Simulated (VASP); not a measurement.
OSZICAR of a VASP run on Be2C (antifluorite):

**OSZICAR**
```
       N       E                     dE             d eps       ncg     rms          rms(c)
DAV:   1     0.203012576250E+01    0.20301E+01   -0.42800E+03   464   0.927E+02
DAV:   2    -0.204045585675E+02   -0.22435E+02   -0.21509E+02   768   0.114E+02
DAV:   3    -0.206682181859E+02   -0.26366E+00   -0.26366E+00   536   0.149E+01
DAV:   4    -0.206688531358E+02   -0.63495E-03   -0.63495E-03   712   0.729E-01
DAV:   5    -0.206688535264E+02   -0.39059E-06   -0.39059E-06   560   0.112E-02    0.561E+00
DAV:   6    -0.195276219219E+02    0.11412E+01   -0.45513E+00   496   0.120E+01    0.221E+00
DAV:   7    -0.194514438454E+02    0.76178E-01   -0.15658E-01   624   0.289E+00    0.127E+00
DAV:   8    -0.194302439697E+02    0.21200E-01   -0.15071E-02   464   0.112E+00    0.140E-01
DAV:   9    -0.194302502651E+02   -0.62954E-05   -0.78592E-05   688   0.908E-02    0.102E-01
DAV:  10    -0.194302553817E+02   -0.51167E-05   -0.25144E-05   568   0.409E-02    0.753E-03
DAV:  11    -0.194302548822E+02    0.49954E-06   -0.97915E-07   376   0.732E-03
   1 F= -.19430255E+02 E0= -.19430255E+02  d E =-.194303E+02
```

Question: Which electronic solver shows in the log?

Answer: It is blocked Davidson (ALGO = Normal, or the opening steps of other solvers). The INCAR had ALGO = Normal.

Question: Can the final energy be trusted as converged?

Answer: The calculation finished and met its thresholds. It stopped with EDIFF = 1E-6, NELM = 100, NSW = 60 and EDIFFG = -0.02 after 1 ionic step (LDA (Ceperley-Alder, Perdew-Zunger), plane waves, VASP's LDA PAW potentials (set 64)).

The compound is Be2C in the antifluorite structure. It was relaxed first. The start is the result of an earlier pass.
